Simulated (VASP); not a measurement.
# Driving VASP from ASE on CdF2, part 2 of 4

Do ASE scripts that read CdF2 from different structure formats give one answer, and do several routes find one equilibrium volume? All runs use r2SCAN. Left out of this account: 1 further run (fields: a reference on another mesh). The start is a cell from a database of measured crystal structures.

VASP 6.6.1; r2SCAN; plane waves and PAW (Cd, F).

So far. Step 2 (Total energy, forces and stress (r2SCAN, through ASE)): The pressure is 1.01 GPa and the largest force 0.000 eV/Å, so the cell is not at a minimum at these settings.

## Step 3: Self-consistent run (r2SCAN, through ASE)

System of this step: CdF2. It takes space group Fm-3m (No. 225, cubic). Conventional cell: a = 5.388 Å, b = 5.388 Å, c = 5.388 Å, α = 90.00°, β = 90.00°, γ = 90.00°. Nearest to Cd lie 8 F at 2.33 Å. Nearest to F lie 4 Cd at 2.33 Å. Farther neighbours and most contacts between anions are not listed.

The single point through ASE, with the structure read from a CIF with its space group. The file expands to the conventional cell of 12 atoms, on a 5×5×5 mesh.

run.py

```python
import numpy as np
from ase.calculators.vasp import Vasp
from ase.io import read
from ase.dft.bandgap import bandgap

atoms = read('CdF2.cif')

calc = Vasp(
    xc='r2scan',
    pp='PBE',
    prec='Accurate',
    encut=520,
    ediff=1e-06,
    nelm=100,
    ismear=-1,
    sigma=0.05,
    lreal=False,
    algo='Normal',
    lasph=True,
    nbands=64,
    lorbit=11,
    lwave=False,
    lcharg=False,
    kpar=4,
    isif=2,
    pp_version='64',
    setups={'Cd': '', 'F': ''},
    kpts=(5, 5, 5),
    gamma=True,
    txt='vasp.out',
)
atoms.calc = calc

print("energy (eV):", round(atoms.get_potential_energy(), 6))
print("Fermi level (eV):", round(calc.get_fermi_level(), 4))
print("forces (eV/A):")
print(np.round(atoms.get_forces(), 4))
print("stress (GPa, Voigt, tension positive):", np.round(atoms.get_stress() * 160.21766, 3))
gap, p1, p2 = bandgap(calc, direct=False)
print("gap on the mesh (eV):", round(gap, 4))
```

CdF2.cif

```cif
data_CdF2
_cell_length_a 5.38800000
_cell_length_b 5.38800000
_cell_length_c 5.38800000
_cell_angle_alpha 90.00000000
_cell_angle_beta 90.00000000
_cell_angle_gamma 90.00000000
_space_group_name_H-M_alt 'Fm-3m'
_space_group_name_Hall '-F 4 2 3'
_space_group_IT_number 225
loop_
_space_group_symop_operation_xyz
'x,y,z'
'-x,-y,-z'
'-y,x,z'
'y,-x,-z'
'-x,-y,z'
'x,y,-z'
'y,-x,z'
'-y,x,-z'
'x,-y,-z'
'-x,y,z'
'-y,-x,-z'
'y,x,z'
'-x,y,-z'
'x,-y,z'
'y,x,-z'
'-y,-x,z'
'z,x,y'
'-z,-x,-y'
'z,-y,x'
'-z,y,-x'
'z,-x,-y'
'-z,x,y'
'z,y,-x'
'-z,-y,x'
'-z,x,-y'
'z,-x,y'
'-z,-y,-x'
'z,y,x'
'-z,-x,y'
'z,x,-y'
'-z,y,x'
'z,-y,-x'
'y,z,x'
'-y,-z,-x'
'x,z,-y'
'-x,-z,y'
'-y,z,-x'
'y,-z,x'
'-x,z,y'
'x,-z,-y'
'-y,-z,x'
'y,z,-x'
'-x,-z,-y'
'x,z,y'
'y,-z,-x'
'-y,z,x'
'x,-z,y'
'-x,z,-y'
'x,y+1/2,z+1/2'
'-x,-y+1/2,-z+1/2'
'-y,x+1/2,z+1/2'
'y,-x+1/2,-z+1/2'
'-x,-y+1/2,z+1/2'
'x,y+1/2,-z+1/2'
'y,-x+1/2,z+1/2'
'-y,x+1/2,-z+1/2'
'x,-y+1/2,-z+1/2'
'-x,y+1/2,z+1/2'
'-y,-x+1/2,-z+1/2'
'y,x+1/2,z+1/2'
'-x,y+1/2,-z+1/2'
'x,-y+1/2,z+1/2'
'y,x+1/2,-z+1/2'
'-y,-x+1/2,z+1/2'
'z,x+1/2,y+1/2'
'-z,-x+1/2,-y+1/2'
'z,-y+1/2,x+1/2'
'-z,y+1/2,-x+1/2'
'z,-x+1/2,-y+1/2'
'-z,x+1/2,y+1/2'
'z,y+1/2,-x+1/2'
'-z,-y+1/2,x+1/2'
'-z,x+1/2,-y+1/2'
'z,-x+1/2,y+1/2'
'-z,-y+1/2,-x+1/2'
'z,y+1/2,x+1/2'
'-z,-x+1/2,y+1/2'
'z,x+1/2,-y+1/2'
'-z,y+1/2,x+1/2'
'z,-y+1/2,-x+1/2'
'y,z+1/2,x+1/2'
'-y,-z+1/2,-x+1/2'
'x,z+1/2,-y+1/2'
'-x,-z+1/2,y+1/2'
'-y,z+1/2,-x+1/2'
'y,-z+1/2,x+1/2'
'-x,z+1/2,y+1/2'
'x,-z+1/2,-y+1/2'
'-y,-z+1/2,x+1/2'
'y,z+1/2,-x+1/2'
'-x,-z+1/2,-y+1/2'
'x,z+1/2,y+1/2'
'y,-z+1/2,-x+1/2'
'-y,z+1/2,x+1/2'
'x,-z+1/2,y+1/2'
'-x,z+1/2,-y+1/2'
'x+1/2,y,z+1/2'
'-x+1/2,-y,-z+1/2'
'-y+1/2,x,z+1/2'
'y+1/2,-x,-z+1/2'
'-x+1/2,-y,z+1/2'
'x+1/2,y,-z+1/2'
'y+1/2,-x,z+1/2'
'-y+1/2,x,-z+1/2'
'x+1/2,-y,-z+1/2'
'-x+1/2,y,z+1/2'
'-y+1/2,-x,-z+1/2'
'y+1/2,x,z+1/2'
'-x+1/2,y,-z+1/2'
'x+1/2,-y,z+1/2'
'y+1/2,x,-z+1/2'
'-y+1/2,-x,z+1/2'
'z+1/2,x,y+1/2'
'-z+1/2,-x,-y+1/2'
'z+1/2,-y,x+1/2'
'-z+1/2,y,-x+1/2'
'z+1/2,-x,-y+1/2'
'-z+1/2,x,y+1/2'
'z+1/2,y,-x+1/2'
'-z+1/2,-y,x+1/2'
'-z+1/2,x,-y+1/2'
'z+1/2,-x,y+1/2'
'-z+1/2,-y,-x+1/2'
'z+1/2,y,x+1/2'
'-z+1/2,-x,y+1/2'
'z+1/2,x,-y+1/2'
'-z+1/2,y,x+1/2'
'z+1/2,-y,-x+1/2'
'y+1/2,z,x+1/2'
'-y+1/2,-z,-x+1/2'
'x+1/2,z,-y+1/2'
'-x+1/2,-z,y+1/2'
'-y+1/2,z,-x+1/2'
'y+1/2,-z,x+1/2'
'-x+1/2,z,y+1/2'
'x+1/2,-z,-y+1/2'
'-y+1/2,-z,x+1/2'
'y+1/2,z,-x+1/2'
'-x+1/2,-z,-y+1/2'
'x+1/2,z,y+1/2'
'y+1/2,-z,-x+1/2'
'-y+1/2,z,x+1/2'
'x+1/2,-z,y+1/2'
'-x+1/2,z,-y+1/2'
'x+1/2,y+1/2,z'
'-x+1/2,-y+1/2,-z'
'-y+1/2,x+1/2,z'
'y+1/2,-x+1/2,-z'
'-x+1/2,-y+1/2,z'
'x+1/2,y+1/2,-z'
'y+1/2,-x+1/2,z'
'-y+1/2,x+1/2,-z'
'x+1/2,-y+1/2,-z'
'-x+1/2,y+1/2,z'
'-y+1/2,-x+1/2,-z'
'y+1/2,x+1/2,z'
'-x+1/2,y+1/2,-z'
'x+1/2,-y+1/2,z'
'y+1/2,x+1/2,-z'
'-y+1/2,-x+1/2,z'
'z+1/2,x+1/2,y'
'-z+1/2,-x+1/2,-y'
'z+1/2,-y+1/2,x'
'-z+1/2,y+1/2,-x'
'z+1/2,-x+1/2,-y'
'-z+1/2,x+1/2,y'
'z+1/2,y+1/2,-x'
'-z+1/2,-y+1/2,x'
'-z+1/2,x+1/2,-y'
'z+1/2,-x+1/2,y'
'-z+1/2,-y+1/2,-x'
'z+1/2,y+1/2,x'
'-z+1/2,-x+1/2,y'
'z+1/2,x+1/2,-y'
'-z+1/2,y+1/2,x'
'z+1/2,-y+1/2,-x'
'y+1/2,z+1/2,x'
'-y+1/2,-z+1/2,-x'
'x+1/2,z+1/2,-y'
'-x+1/2,-z+1/2,y'
'-y+1/2,z+1/2,-x'
'y+1/2,-z+1/2,x'
'-x+1/2,z+1/2,y'
'x+1/2,-z+1/2,-y'
'-y+1/2,-z+1/2,x'
'y+1/2,z+1/2,-x'
'-x+1/2,-z+1/2,-y'
'x+1/2,z+1/2,y'
'y+1/2,-z+1/2,-x'
'-y+1/2,z+1/2,x'
'x+1/2,-z+1/2,y'
'-x+1/2,z+1/2,-y'
loop_
_atom_site_label
_atom_site_type_symbol
_atom_site_symmetry_multiplicity
_atom_site_Wyckoff_symbol
_atom_site_fract_x
_atom_site_fract_y
_atom_site_fract_z
_atom_site_occupancy
Cd1 Cd 4 a 0.0000000000 0.0000000000 0.0000000000 1
F1 F 8 c 0.2500000000 0.7500000000 0.7500000000 1
```

The projector-augmented-wave data sets are Cd and F (PBE family, release 64).

Launch:

```sh
export ASE_VASP_COMMAND="mpirun -np 4 vasp_std"
python run.py
```

The log of the run:

```text
energy (eV): -134.877958
Fermi level (eV): -0.6452
forces (eV/A):
[[-0.  0. -0.]
 [-0.  0. -0.]
 [-0.  0. -0.]
 [-0.  0. -0.]
 [-0.  0. -0.]
 [ 0. -0.  0.]
 [ 0. -0.  0.]
 [-0.  0. -0.]
 [-0.  0.  0.]
 [ 0.  0. -0.]
 [ 0. -0. -0.]
 [-0.  0.  0.]]
stress (GPa, Voigt, tension positive): [-0.954 -0.954 -0.954  0.     0.    -0.   ]
gap on the mesh (eV): 3.7573
```

Run time: 2 min. Hardware: 4 MPI ranks of Intel Xeon Platinum 8375C at 2.90GHz (Ice Lake), shared host; peak memory 1.1 GiB; 7.8 min of CPU time.

The INCAR that ASE wrote:

```
ENCUT = 520.000000
SIGMA = 0.050000
EDIFF = 1.00e-06
ALGO = Normal
METAGGA = R2SCAN
PREC = Accurate
ISIF = 2
ISMEAR = -1
KPAR = 4
LORBIT = 11
NBANDS = 64
NELM = 100
LASPH = .TRUE.
LCHARG = .FALSE.
LWAVE = .FALSE.
LREAL = .FALSE.
```

ASE turned this into the KPOINTS:

```
KPOINTS created by Atomic Simulation Environment
0
Gamma
5 5 5
0 0 0
```

VASP's own log, vasp.out:

```text
[banner, memory and clock lines left out]
running    4 mpi-ranks, on    1 nodes
 distrk:  each k-point on    1 cores,    4 groups
 distr:  one band on    1 cores,    1 groups

 POSCAR found type information on POSCAR CdF
 POSCAR found :  2 types and      12 ions
 [... a notice as in an earlier step ...]

 LDA part: xc-table for (None), standard interpolation
 POSCAR, INCAR and KPOINTS ok, starting setup
 FFT: planning ... GRIDC
 FFT: planning ... GRID_SOFT
 FFT: planning ... GRID
 WAVECAR not read
 entering main loop
       N       E                     dE             d eps       ncg     rms          rms(c)
DAV:   1     0.912042942839E+03    0.91204E+03   -0.60327E+04  1280   0.170E+03
DAV:   2    -0.100033897248E+03   -0.10121E+04   -0.97387E+03  1400   0.461E+02
DAV:   3    -0.171855158511E+03   -0.71821E+02   -0.71397E+02  1432   0.134E+02
DAV:   4    -0.172557259133E+03   -0.70210E+00   -0.70152E+00  1360   0.142E+01
DAV:   5    -0.172560850571E+03   -0.35914E-02   -0.35912E-02  1408   0.937E-01    0.173E+01
DAV:   6    -0.134623602214E+03    0.37937E+02   -0.19484E+01  1464   0.525E+01    0.186E+01
DAV:   7    -0.134747294961E+03   -0.12369E+00   -0.68934E+00  1376   0.133E+01    0.116E+01
DAV:   8    -0.135011752685E+03   -0.26446E+00   -0.11712E+00  1448   0.921E+00    0.450E+00
DAV:   9    -0.134874224308E+03    0.13753E+00   -0.54789E-01  1360   0.452E+00    0.565E-01
DAV:  10    -0.134878696624E+03   -0.44723E-02   -0.10148E-01  1328   0.168E+00    0.754E-01
DAV:  11    -0.134879112258E+03   -0.41563E-03   -0.90424E-03  1416   0.787E-01    0.528E-01
DAV:  12    -0.134877929223E+03    0.11830E-02   -0.56707E-03  1584   0.761E-01    0.887E-02
DAV:  13    -0.134877960302E+03   -0.31079E-04   -0.30408E-04  1352   0.103E-01    0.331E-02
DAV:  14    -0.134877958933E+03    0.13693E-05   -0.25284E-05  1392   0.246E-02    0.175E-02
DAV:  15    -0.134877959322E+03   -0.38955E-06   -0.13401E-05  1256   0.373E-02    0.199E-02
DAV:  16    -0.134877958400E+03    0.92237E-06   -0.12958E-06   760   0.807E-03
   1 F= -.13487796E+03 E0= -.13487796E+03  d E =-.147845E-10
```

From OUTCAR (step 3):

```text
  LATTYP: Found a simple cubic cell.
 ALAT       =     5.3880000000

The static configuration has the point symmetry O_h .

 Found     10 irreducible k-points:

   k-points           NKPTS =     10   k-points in BZ     NKDIM =     10   number of bands    NBANDS=     64

   dimension x,y,z NGX =    40 NGY =   40 NGZ =   40
   dimension x,y,z NGXF=    80 NGYF=   80 NGZF=   80

   ENCUT  =  520.0 eV  38.22 Ry    6.18 a.u.  10.02 10.02 10.02*2*pi/ulx,y,z

   NELECT =     104.0000    total number of electrons

 E-fermi :  -0.6452

 k-point     1 :       0.0000    0.0000    0.0000
  band No.  band energies     occupation
    ...
     48      -1.9596      2.00000
     49      -1.9596      2.00000
     50      -1.9596      2.00000
     51      -1.9596      2.00000
     52      -1.9596      2.00000
     53       1.8822      0.00000
     54       7.0078      0.00000
     55       7.0078      0.00000
     56       7.0078      0.00000
     57       8.6772      0.00000
    ...

 k-point     2 :       0.2000    0.0000    0.0000
  band No.  band energies     occupation
    ...
     48      -2.2522      2.00000
     49      -2.0041      2.00000
     50      -2.0041      2.00000
     51      -1.9238      2.00000
     52      -1.9238      2.00000
     53       2.3562      0.00000
     54       6.2271      0.00000
     55       7.0316      0.00000
     56       7.0316      0.00000
     57       8.6772      0.00000
    ...

  Total        0.9313915      0.9313915      0.9313915     -0.0000000      0.0000000     -0.0000000
  in kB        9.5402576      9.5402576      9.5402576     -0.0000000      0.0000000     -0.0000000
  external PRESSURE =       9.5402576 kB  Pullay stress =       0.0000000 kB

  energy-cutoff  :      520.00
  volume of cell :      156.42
      direct lattice vectors                 reciprocal lattice vectors
     5.388000000  0.000000000  0.000000000     0.185597624  0.000000000  0.000000000
     0.000000000  5.388000000  0.000000000     0.000000000  0.185597624  0.000000000
     0.000000000  0.000000000  5.388000000     0.000000000  0.000000000  0.185597624

 POSITION                                       TOTAL-FORCE (eV/Angst)
 -----------------------------------------------------------------------------------
      0.00000      0.00000      0.00000        -0.000000      0.000000     -0.000000
      0.00000      2.69400      2.69400        -0.000000      0.000000     -0.000000
      2.69400      0.00000      2.69400        -0.000000      0.000000     -0.000000
      2.69400      2.69400      0.00000        -0.000000      0.000000     -0.000000
      1.34700      4.04100      4.04100        -0.000000      0.000000     -0.000000
      4.04100      1.34700      1.34700         0.000000     -0.000000      0.000000
      1.34700      1.34700      4.04100         0.000000     -0.000000      0.000000
      4.04100      4.04100      1.34700        -0.000000      0.000000     -0.000000
      4.04100      1.34700      4.04100        -0.000000      0.000000      0.000000
      1.34700      4.04100      1.34700         0.000000      0.000000     -0.000000
      4.04100      4.04100      4.04100         0.000000     -0.000000     -0.000000
      1.34700      1.34700      1.34700        -0.000000      0.000000      0.000000
 -----------------------------------------------------------------------------------
    total drift:                                0.000000      0.000000      0.000000

  FREE ENERGIE OF THE ION-ELECTRON SYSTEM (eV)
  ---------------------------------------------------
  free  energy   TOTEN  =      -134.8779583997 eV

  energy  without entropy=     -134.8779583997  energy(sigma->0) =     -134.87795840

 total charge
# of ion       s       p       d       tot
------------------------------------------
    1        0.208   0.182   9.706  10.096
    2        0.208   0.182   9.706  10.096
    3        0.208   0.182   9.706  10.096
    4        0.208   0.182   9.706  10.096
    5        1.742   4.374   0.000   6.116
    6        1.742   4.374   0.000   6.116
    7        1.742   4.374   0.000   6.116
    8        1.742   4.374   0.000   6.116
    9        1.742   4.374   0.000   6.116
   10        1.742   4.374   0.000   6.116
   11        1.742   4.374   0.000   6.116
   12        1.742   4.374   0.000   6.116
--------------------------------------------------
tot         14.771  35.718  38.823  89.312

[... 1 part as in an earlier step ...]

[... 7 further parts left out ...]
```

This step gave:

* electrons: 104
* bands: 64
* irreducible k points: 10
* free energy (TOTEN): -134.8780 eV
* Fermi energy: -0.6452 eV
* pressure: 0.9540 GPa
* valence top at k: 0.4, 0, 0
* gap on the k-mesh: 3.757 eV
* least direct gap on the k-mesh: 3.842 eV

The energy lies -0.07 meV an atom from the first script, since this cell and mesh sample the zone at other points.

[end of part 2 of 4]

[Lines on the potential files, build, host, timing and source positions are cut from VASP's logs without a mark.]

[Logs are printed without paths, hosts, clocks, repeated set-up lines and the standing remarks that a program may print on its own settings, such as how far it seeks lower states.]

[Hosts, paths, dates, database ids (printed as entryN), source tags and the programs' standing remarks are cut or masked in the printed files.]

[A measured line is paired with the nearest computed mode of its activity, which favours agreement.]

[In band tables of VASP the shares of atoms and orbitals are scaled to a sum of 1 inside the atoms' spheres.]
